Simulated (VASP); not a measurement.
Given:

```xyz
2
Lattice="0.0000 2.8671 2.8671 2.8671 0.0000 2.8671 2.8671 2.8671 0.0000" Properties=species:S:1:pos:R:3 pbc="T T T"
Zn    -0.2000     0.0000     0.0000
Se     1.4336     1.4336     1.4336
```

All values below come from PBE GGA, VASP's PBE PAW potentials (set 64) (plane waves; VASP). Settings: 480 eV cut-off, 8×8×8 Γ-centred mesh, Gaussian smearing of 0.050 eV, potentials Zn Se.

### Question
Predict the energy per atom (σ→0), pressure, largest force, band gap (on the k-mesh) with the smallest direct gap where there is one.

### Answer

- band gap (on the k-mesh): 1.02 eV
- smallest direct gap (on the k-mesh): 1.02 eV
- energy per atom (σ→0): -2.966 eV/atom
- pressure: 1.12 GPa
- largest force: 0.990 eV/Å

Total energies compare only between runs with the same potentials, cut-off and functional.

The compound is ZnSe in the zinc blende structure. This cell was strained or had an atom moved on purpose.
